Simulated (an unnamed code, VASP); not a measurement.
**Cross-check of Te2W between VASP and the unnamed code**

Aim: how closely do two programs agree when they are given the same cell, functional and k mesh? The cell is taken from a series of runs on this material, whose earlier steps may have relaxed, scaled, displaced or heated it; both programs get it as it stands.

Calculated with the unnamed code; plane waves, with VASP 6.6.1 beside it; LDA.

### Step 1. Set-up

The cell holds 3 atoms: 1 W and 2 Te. Its edges and angles: a = 3.551 Å, b = 3.551 Å, c = 30.424 Å, α = 90.0°, β = 90.0°, γ = 120.0°. Vacuum lies along c.

Coordinates:

```cif
data_structure
_symmetry_space_group_name_H-M 'P 1'
_symmetry_Int_Tables_number 1
_cell_length_a 3.5510
_cell_length_b 3.5510
_cell_length_c 30.4240
_cell_angle_alpha 90.000
_cell_angle_beta 90.000
_cell_angle_gamma 120.000
_cell_volume 332.23
loop_
_atom_site_label
_atom_site_type_symbol
_atom_site_fract_x
_atom_site_fract_y
_atom_site_fract_z
_atom_site_occupancy
W1 W 0.00000 0.00000 0.32869 1
Te2 Te 0.33333 0.66667 0.38739 1
Te3 Te 0.66667 0.33333 0.26998 1
```

### Step 2. VASP: zone-centre phonons, LDA

Second derivatives magnify differences that forces hide, and they need a tight electronic threshold.

Lines of VASP's logs that name or quote its potential files are left out.

Input file INCAR:

```
SYSTEM = Te2W
PREC = Accurate
ENCUT = 600
EDIFF = 1E-08
NELM = 120
ISMEAR = 1
SIGMA = 0.2
LREAL = .FALSE.
ALGO = Normal
GGA = PW92
NBANDS = 15
LASPH = .TRUE.
LORBIT = 11
LWAVE = .FALSE.
LCHARG = .FALSE.
ISIF = 2
IBRION = 8
GGA_COMPAT = .FALSE.
NELMDL = -8
KPAR = 2
```

Input file POSCAR:

```
Te2W
1.0
    3.5509612906      0.0000000000      0.0000000000
   -1.7754806453      3.0752226855      0.0000000000
    0.0000000000      0.0000000000     30.4240000000
W Te
1 2
Direct
    0.0000000000      0.0000000000      0.3286878780
    0.3333333333      0.6666666667      0.3873940862
    0.6666666667      0.3333333333      0.2699816698
```

Input file KPOINTS:

```
Automatic mesh
0
Gamma
15 15 1
0 0 0
```

PAW data sets: W and Te (LDA family, release 64).

Launch:

```sh
$ mpirun -np 2 vasp_std
```

Numbers of over 12 decimals in the logs are rounded to 6 here.

The program printed:

```text
[banner, memory and clock lines left out]
running    2 mpi-ranks, on    1 nodes
 distrk:  each k-point on    1 cores,    2 groups
 distr:  one band on    1 cores,    1 groups

 POSCAR found type information on POSCAR W Te
 POSCAR found :  2 types and       3 ions
|                                                                             |
|               ----> ADVICE to this user running VASP <----                  |
|                                                                             |
|     You enforced a specific xc type in the INCAR file but a different       |
|     [... a line on the potential file left out ...]
|     I HOPE YOU KNOW WHAT YOU ARE DOING!                                     |
|                                                                             |

 LDA part: xc-table for (Slater(with rela. corr.)+PW92), standard interpolation
 POSCAR, INCAR and KPOINTS ok, starting setup
 FFT: planning ... GRIDC
 FFT: planning ... GRID_SOFT
 FFT: planning ... GRID
 WAVECAR not read
 entering main loop
       N       E                     dE             d eps       ncg     rms          rms(c)
DAV:   1     0.122000357889E+03    0.12200E+03   -0.56050E+03   810   0.916E+02
DAV:   2    -0.737252541786E+01   -0.12937E+03   -0.12097E+03  1383   0.140E+02
DAV:   3    -0.216013625882E+02   -0.14229E+02   -0.14008E+02  1139   0.573E+01
DAV:   4    -0.220285525456E+02   -0.42719E+00   -0.42483E+00  1075   0.131E+01
DAV:   5    -0.220422059105E+02   -0.13653E-01   -0.13650E-01  1302   0.225E+00
DAV:   6    -0.220424099508E+02   -0.20404E-03   -0.20404E-03  1114   0.231E-01
DAV:   7    -0.220424157918E+02   -0.58410E-05   -0.58410E-05  1316   0.365E-02
DAV:   8    -0.220424159016E+02   -0.10981E-06   -0.10961E-06  1157   0.394E-03    0.188E+01
DAV:   9    -0.215158977730E+02    0.52652E+00   -0.16453E+00  1103   0.742E+00    0.871E+00
DAV:  10    -0.214676180501E+02    0.48280E-01   -0.16448E+00  1027   0.760E+00    0.409E+00
DAV:  11    -0.212946886098E+02    0.17293E+00   -0.32976E-01   978   0.403E+00    0.879E-01
DAV:  12    -0.212942950858E+02    0.39352E-03   -0.67759E-02  1055   0.150E+00    0.355E-01
DAV:  13    -0.212927365903E+02    0.15585E-02   -0.56765E-03  1048   0.523E-01    0.201E-01
DAV:  14    -0.212929697346E+02   -0.23314E-03   -0.48261E-04  1048   0.156E-01    0.202E-01
[...]
DAV:  25    -0.212938646758E+02   -0.18782E-05   -0.44707E-08   919   0.843E-04    0.950E-04
DAV:  26    -0.212938653054E+02   -0.62960E-06   -0.63622E-09   904   0.419E-04    0.480E-04
DAV:  27    -0.212938657420E+02   -0.43660E-06   -0.64323E-09   792   0.461E-04    0.125E-04
DAV:  28    -0.212938661697E+02   -0.42765E-06   -0.62201E-09   796   0.330E-04    0.203E-04
DAV:  29    -0.212938661853E+02   -0.15664E-07    0.59308E-10   874   0.116E-04    0.188E-04
DAV:  30    -0.212938662152E+02   -0.29866E-07    0.55162E-10   664   0.110E-04    0.874E-05
DAV:  31    -0.212938662574E+02   -0.42207E-07    0.40965E-10   685   0.874E-05    0.548E-05
DAV:  32    -0.212938662613E+02   -0.38724E-08    0.87783E-10   755   0.241E-05
   1 F= -.21293866E+02 E0= -.21294634E+02  d E =0.230179E-02
 Linear response reoptimize wavefunctions to high precision
DAV:   1    -0.212938662655E+02   -0.41946E-08    0.90390E-10   713   0.202E-05
DAV:   2    -0.212938662654E+02    0.45475E-10    0.92741E-10   720   0.726E-06
 Linear response DOF=           4
 Linear response progress:
  Degree of freedom:   1/  4
       N       E                     dE             d eps       ncg     rms          rms(c)
RMM:   1    -0.119122312138E+00   -0.11912E+00   -0.97099E-02  3167   0.172E+00
RMM:   2    -0.117232805657E+00    0.18895E-02   -0.25937E-03  2949   0.261E-01    0.105E-01
RMM:   3    -0.117022111430E+00    0.21069E-03   -0.15735E-04  3110   0.677E-02    0.592E-02
RMM:   4    -0.117037018015E+00   -0.14907E-04   -0.16084E-04  3058   0.723E-02    0.791E-03
RMM:   5    -0.117055655550E+00   -0.18638E-04   -0.27903E-06  3364   0.110E-02    0.290E-03
RMM:   6    -0.117060411294E+00   -0.47557E-05   -0.21111E-07  3389   0.260E-03    0.110E-03
RMM:   7    -0.117060746425E+00   -0.33513E-06   -0.83069E-09  3390   0.102E-03    0.378E-04
RMM:   8    -0.117060154320E+00    0.59210E-06    0.10619E-07  3543   0.313E-04    0.145E-04
RMM:   9    -0.117059907983E+00    0.24634E-06    0.83439E-09  3497   0.114E-04    0.474E-05
RMM:  10    -0.117059874992E+00    0.32991E-07    0.79348E-09  3592   0.399E-05    0.118E-05
RMM:  11    -0.117059891758E+00   -0.16765E-07   -0.44107E-09  3560   0.113E-05    0.374E-06
RMM:  12    -0.117059907756E+00   -0.15999E-07   -0.18765E-09  3462   0.458E-06    0.157E-06
RMM:  13    -0.117059908598E+00   -0.84146E-09   -0.95227E-10  2996   0.206E-06    0.634E-07
 first order change of Fermi-energy   0.50072E-03
 force on displaced ion       1 direction 1 :  -8.006   0.000   0.000
 Linear response progress:
  Degree of freedom:   2/  4
       N       E                     dE             d eps       ncg     rms          rms(c)
RMM:   1    -0.161335340835E+00   -0.16134E+00   -0.13544E-01  1493   0.187E+00
RMM:   2    -0.152529969514E+00    0.88054E-02   -0.45991E-03  1246   0.382E-01    0.174E-01
RMM:   3    -0.152022777597E+00    0.50719E-03   -0.48711E-04  1364   0.114E-01    0.972E-02
RMM:   4    -0.152033253382E+00   -0.10476E-04   -0.22758E-04  1320   0.833E-02    0.306E-02
RMM:   5    -0.152124064442E+00   -0.90811E-04   -0.26115E-05  1345   0.278E-02    0.110E-02
RMM:   6    -0.152175014160E+00   -0.50950E-04   -0.16011E-06  1403   0.776E-03    0.319E-03
RMM:   7    -0.152172723787E+00    0.22904E-05   -0.28398E-07  1394   0.292E-03    0.134E-03
RMM:   8    -0.152171382225E+00    0.13416E-05   -0.25924E-08  1422   0.949E-04    0.778E-04
RMM:   9    -0.152169265482E+00    0.21167E-05   -0.30394E-08  1411   0.638E-04    0.993E-05
RMM:  10    -0.152169170270E+00    0.95213E-07   -0.72213E-09  1461   0.183E-04    0.644E-05
RMM:  11    -0.152169239216E+00   -0.68947E-07   -0.77294E-09  1461   0.115E-04    0.361E-05
RMM:  12    -0.152169211676E+00    0.27540E-07    0.80544E-09  1557   0.155E-04    0.379E-05
RMM:  13    -0.152169156754E+00    0.54922E-07    0.17236E-07  1571   0.136E-04    0.120E-05
RMM:  14    -0.152169184867E+00   -0.28114E-07    0.59927E-08  1537   0.565E-05    0.638E-06
RMM:  15    -0.152169181821E+00    0.30464E-08   -0.42440E-08  1507   0.237E-05    0.247E-06
 first order change of Fermi-energy  -0.35599E-02
 force on displaced ion       1 direction 3 :   0.000   0.000 -18.693
 Linear response progress:
  Degree of freedom:   3/  4
       N       E                     dE             d eps       ncg     rms          rms(c)
RMM:   1    -0.393569785652E-01   -0.39357E-01    0.22981E-02  8049   0.105E+00
RMM:   2    -0.390178055711E-01    0.33917E-03   -0.15501E-03  5594   0.260E-01    0.731E-02
RMM:   3    -0.390211741617E-01   -0.33686E-05   -0.10305E-04  5653   0.601E-02    0.425E-02
RMM:   4    -0.390271781139E-01   -0.60040E-05   -0.21294E-05  5778   0.240E-02    0.140E-02
RMM:   5    -0.390273301405E-01   -0.15203E-06   -0.18732E-06  6092   0.709E-03    0.265E-03
RMM:   6    -0.390170177873E-01    0.10312E-04   -0.21528E-07  5860   0.349E-03    0.618E-04
RMM:   7    -0.390165873364E-01    0.43045E-06   -0.53314E-08  6242   0.625E-04    0.471E-04
RMM:   8    -0.390163718485E-01    0.21549E-06    0.27325E-08  6222   0.210E-04    0.187E-04
RMM:   9    -0.390163040107E-01    0.67838E-07    0.33685E-08  6052   0.914E-05    0.553E-05
RMM:  10    -0.390162658165E-01    0.38194E-07    0.14079E-08  6430   0.274E-05    0.184E-05
RMM:  11    -0.390162563265E-01    0.94900E-08   -0.64185E-09  6241   0.798E-06    0.941E-06
 first order change of Fermi-energy   0.15723E-03
 force on displaced ion       2 direction 1 :  -5.337  -0.000  -0.002
 Linear response progress:
  Degree of freedom:   4/  4
       N       E                     dE             d eps       ncg     rms          rms(c)
RMM:   1    -0.877389877985E-01   -0.87739E-01    0.55431E-02  1900   0.116E+00
RMM:   2    -0.869158195211E-01    0.82317E-03   -0.28074E-03  1315   0.323E-01    0.194E-01
RMM:   3    -0.867471667318E-01    0.16865E-03   -0.77517E-04  1351   0.144E-01    0.172E-01
RMM:   4    -0.866866392793E-01    0.60527E-04   -0.21317E-04  1339   0.658E-02    0.913E-02
RMM:   5    -0.866702595194E-01    0.16380E-04   -0.57182E-05  1357   0.421E-02    0.178E-02
RMM:   6    -0.866672021879E-01    0.30573E-05   -0.30792E-06  1448   0.987E-03    0.852E-03
RMM:   7    -0.866631272955E-01    0.40749E-05   -0.13667E-06  1389   0.583E-03    0.259E-03
RMM:   8    -0.866641525314E-01   -0.10252E-05   -0.93984E-08  1429   0.129E-03    0.140E-03
RMM:   9    -0.866654304595E-01   -0.12779E-05   -0.16684E-08  1412   0.800E-04    0.570E-04
RMM:  10    -0.866668375243E-01   -0.14071E-05   -0.28325E-08  1411   0.358E-04    0.205E-04
RMM:  11    -0.866679097328E-01   -0.10722E-05   -0.10091E-07  1442   0.216E-04    0.753E-05
RMM:  12    -0.866692786524E-01   -0.13689E-05   -0.23756E-07  1421   0.294E-04    0.975E-05
RMM:  13    -0.866697542456E-01   -0.47559E-06   -0.30483E-07  1539   0.193E-04    0.362E-05
RMM:  14    -0.866698684941E-01   -0.11425E-06   -0.13345E-07  1513   0.553E-05    0.160E-05
RMM:  15    -0.866699010084E-01   -0.32514E-07   -0.11071E-07  1500   0.938E-05    0.120E-05
RMM:  16    -0.866699087333E-01   -0.77248E-08   -0.10699E-07  1532   0.340E-05    0.122E-05
RMM:  17    -0.866699283898E-01   -0.19657E-07   -0.10871E-08  1552   0.329E-05    0.470E-06
RMM:  18    -0.866699327439E-01   -0.43541E-08   -0.35588E-08  1350   0.705E-06    0.265E-06
 first order change of Fermi-energy  -0.21444E+00
 force on displaced ion       2 direction 3 :   0.000   0.000 -10.954
 Linear response finished
```

OUTCAR, selected parts (step 2):

```text
ion  position               nearest neighbor table
   1  0.000  0.000  0.329-   3 2.72   2 2.72   3 2.72   2 2.72   3 2.72   2 2.72
   2  0.333  0.667  0.387-   1 2.72   1 2.72   1 2.72
   3  0.667  0.333  0.270-   1 2.72   1 2.72   1 2.72

  LATTYP: Found a hexagonal cell.
 ALAT       =     3.5509612906
 C/A-ratio  =     8.5678207984

 Subroutine GETGRP returns: Found 12 space group operations
 (whereof  6 operations were pure point group operations)

The static configuration has the point symmetry C_3v.
 The point group associated with its full space group is D_3d.

 Found     27 irreducible k-points:

   k-points           NKPTS =     27   k-points in BZ     NKDIM =     27   number of bands    NBANDS=     15

   dimension x,y,z NGX =    28 NGY =   28 NGZ =  250
   dimension x,y,z NGXF=    56 NGYF=   56 NGZF=  500

   ENCUT  =  600.0 eV  44.10 Ry    6.64 a.u.   7.09  7.09 60.76*2*pi/ulx,y,z

   NELECT =      18.0000    total number of electrons

 k-points in reciprocal lattice and weights: Automatic mesh
   0.00000000  0.00000000  0.00000000       0.004
   0.06666667  0.00000000  0.00000000       0.027
   0.13333333 -0.00000000  0.00000000       0.027
   0.20000000 -0.00000000  0.00000000       0.027
   0.26666667 -0.00000000  0.00000000       0.027
   0.33333333 -0.00000000  0.00000000       0.027
   0.40000000 -0.00000000  0.00000000       0.027
   0.46666667 -0.00000000  0.00000000       0.027
   0.06666667  0.06666667  0.00000000       0.027
[...]
0.33333333  0.26666667  0.00000000       0.053
   0.33333333  0.33333333  0.00000000       0.009

 average (electrostatic) potential at core
       1 -48.1857       2 -97.2539       3 -97.2539

  Total       -2.0873681     -2.0873681     -0.0769907      0.0000000      0.0000000      0.0000000
  in kB      -10.0663215    -10.0663215     -0.3712874      0.0000000      0.0000000      0.0000000
  external PRESSURE =      -6.8346435 kB  Pullay stress =       0.0000000 kB

  energy-cutoff  :      600.00
  volume of cell :      332.23
      direct lattice vectors                 reciprocal lattice vectors
     3.550961291  0.000000000  0.000000000     0.281613884  0.162589852  0.000000000
    -1.775480645  3.075222685  0.000000000     0.000000000  0.325179703  0.000000000
     0.000000000  0.000000000 30.424000000     0.000000000  0.000000000  0.032868788

 POSITION                                       TOTAL-FORCE (eV/Angst)
 -----------------------------------------------------------------------------------
      0.00000      0.00000     10.00000        -0.000000      0.000000      0.000000
     -0.00000      2.05015     11.78608         0.000000      0.000000     -0.020055
      1.77548      1.02507      8.21392        -0.000000      0.000000      0.020055
 -----------------------------------------------------------------------------------
    total drift:                               -0.000000      0.000000     -0.000005

 Eigenvectors and eigenvalues of the dynamical matrix
 ----------------------------------------------------

   1 f  =    6.536505 THz    41.070070 2PiTHz  218.034325 cm-1    27.032799 meV
             X         Y         Z           dx          dy          dz
      0.000000  0.000000 10.000000     0.000000    0.000000   -0.762623
     -0.000000  2.050148 11.786078     0.000000    0.000000    0.457387
      1.775481  1.025074  8.213922    -0.000000   -0.000000    0.457387

   2 f  =    4.907481 THz    30.834614 2PiTHz  163.695954 cm-1    20.295703 meV
             X         Y         Z           dx          dy          dz
      0.000000  0.000000 10.000000     0.000000    0.000000    0.000000
     -0.000000  2.050148 11.786078     0.000000    0.000000    0.707107
      1.775481  1.025074  8.213922    -0.000000   -0.000000   -0.707107

   3 f  =    4.278584 THz    26.883137 2PiTHz  142.718207 cm-1    17.694795 meV
             X         Y         Z           dx          dy          dz
      0.000000  0.000000 10.000000     0.762473    0.000024    0.000000
     -0.000000  2.050148 11.786078    -0.457512   -0.000014   -0.000000
      1.775481  1.025074  8.213922    -0.457512   -0.000014    0.000000

   4 f  =    4.278584 THz    26.883137 2PiTHz  142.718207 cm-1    17.694795 meV
             X         Y         Z           dx          dy          dz
      0.000000  0.000000 10.000000    -0.000024    0.762473   -0.000000
     -0.000000  2.050148 11.786078     0.000014   -0.457512   -0.000000
      1.775481  1.025074  8.213922     0.000014   -0.457512    0.000000

   5 f  =    3.575300 THz    22.464271 2PiTHz  119.259165 cm-1    14.786245 meV
             X         Y         Z           dx          dy          dz
      0.000000  0.000000 10.000000    -0.000000   -0.000000   -0.000000
     -0.000000  2.050148 11.786078    -0.707107    0.000013   -0.000000
      1.775481  1.025074  8.213922     0.707107   -0.000013   -0.000000

   6 f  =    3.575300 THz    22.464271 2PiTHz  119.259165 cm-1    14.786245 meV
             X         Y         Z           dx          dy          dz
      0.000000  0.000000 10.000000    -0.000000    0.000000    0.000000
     -0.000000  2.050148 11.786078    -0.000013   -0.707107    0.000000
      1.775481  1.025074  8.213922     0.000013    0.707107   -0.000000

   7 f/i=    0.000478 THz     0.003004 2PiTHz    0.015946 cm-1     0.001977 meV
             X         Y         Z           dx          dy          dz
      0.000000  0.000000 10.000000    -0.502046    0.408148    0.000000
     -0.000000  2.050148 11.786078    -0.418346    0.340102    0.000000
      1.775481  1.025074  8.213922    -0.418346    0.340102    0.000000

   8 f/i=    0.000478 THz     0.003004 2PiTHz    0.015946 cm-1     0.001977 meV
             X         Y         Z           dx          dy          dz
      0.000000  0.000000 10.000000     0.408148    0.502046   -0.000000
     -0.000000  2.050148 11.786078     0.340102    0.418346   -0.000000
      1.775481  1.025074  8.213922     0.340102    0.418346   -0.000000

   9 f/i=    0.002247 THz     0.014117 2PiTHz    0.074945 cm-1     0.009292 meV
             X         Y         Z           dx          dy          dz
      0.000000  0.000000 10.000000     0.000000    0.000000    0.646843
     -0.000000  2.050148 11.786078     0.000000    0.000000    0.539256
      1.775481  1.025074  8.213922     0.000000    0.000000    0.539256

 ELASTIC MODULI CONTR FROM IONIC RELAXATION (kBar)
 Direction    XX          YY          ZZ          XY          YZ          ZX
 --------------------------------------------------------------------------------
 XX        -145.7403    -92.4743   -214.9968     -0.0000     74.1667      0.0000
 YY         -92.4743   -145.7403   -214.9968     -0.0000    -74.1667      0.0000
 ZZ        -214.9968   -214.9968   -388.0841     -0.0000     -0.0000      0.0000
 XY          -0.0000     -0.0000     -0.0000    -26.6330     -0.0000     67.0923
 YZ          74.1667    -74.1667     -0.0000     -0.0000   -206.5375      0.0000
 ZX           0.0000      0.0000      0.0000     67.0923      0.0000   -169.0153
 --------------------------------------------------------------------------------
```

This run has no spin polarisation, so a moment on W, if there is one, isn't seen.

(Part 1 of 2 ends here.)

[Lines on the potential files, build, host, timing and source positions are cut from VASP's logs without a mark.]

[Logs are printed without paths, hosts, clocks, repeated set-up lines and the standing remarks that a program may print on its own settings, such as how far it seeks lower states.]

[Hosts, paths, dates, database ids (printed as entryN), source tags and the programs' standing remarks are cut or masked in the printed files.]

[VASP runs that did not converge can be left out without a line of their own.]
